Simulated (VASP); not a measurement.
RaF2 under changes of volume

One of the cells (21.950 Å³/atom); the others are scaled copies at fixed shape and fractional positions:

```
CELL_PARAMETERS angstrom
0.00000 3.20509 3.20509
3.20509 0.00000 3.20509
3.20509 3.20509 0.00000
ATOMIC_POSITIONS crystal
Ra 0.00000 0.00000 0.00000
F 0.75000 0.75000 0.75000
F 0.25000 0.25000 0.25000
```

```yaml
Program: VASP 6.6.1
Functional: PBE
Potentials_or_basis: VASP PAW PBE potentials, release 64 (Ra_sv, F)
Cutoff: 520 eV
k_mesh: 7 × 7 × 7
Occupations: fermi-dirac, width 0.05 eV
Spin: no spin polarisation
```

| volume (Å³/atom) | energy over the lowest point (meV/atom) | pressure (GPa) | gap on the mesh (eV) |
| --- | --- | --- | --- |
| 20.659 | 22.49 | 4.4 | 6.22 |
| 21.089 | 11.94 | 3.0 | 6.15 |
| 21.950 | 1.06 | 0.7 | 6.00 |
| 22.380 | 0.00 | -0.3 | 5.93 |
| 22.810 | ? | ? | ? |

Task: What does the run at 22.810 Å³/atom give?

Result: Energy over the lowest point 1.43 meV/atom; pressure -1.2 GPa; gap on the mesh 5.86 eV.

Worked out: A Birch-Murnaghan fit of order 2 (a polynomial in V^(-2/3)) to the other rows has its minimum at 22.33 Å³/atom with B0 = V·E''(V) = 51 GPa. It gives 1.59 meV/atom at 22.810 Å³/atom, against the run's 1.43, and -dE/dV = -1.0 GPa, against -1.2. A straight line through the other rows of the gap, of slope -3.65 eV per unit of ln V, extrapolates to 5.86 eV, against the run's 5.86.

Energies are extrapolated to zero smearing.

Caveats: spin-orbit coupling is left out, which moves the levels of the heavy elements; an odd mesh through Γ misses points on the zone boundary, where band edges often lie.

Run times: 5 timed runs behind this (PBE equation of state; inputs of 3 atoms) took 36 to 46 s of wall time each (median 37 s), on one MPI rank of Intel Xeon Platinum 8488C (Sapphire Rapids). Launch command: `mpirun -np 1 vasp_std > vasp.out`. The hosts were shared, so the times are rough.
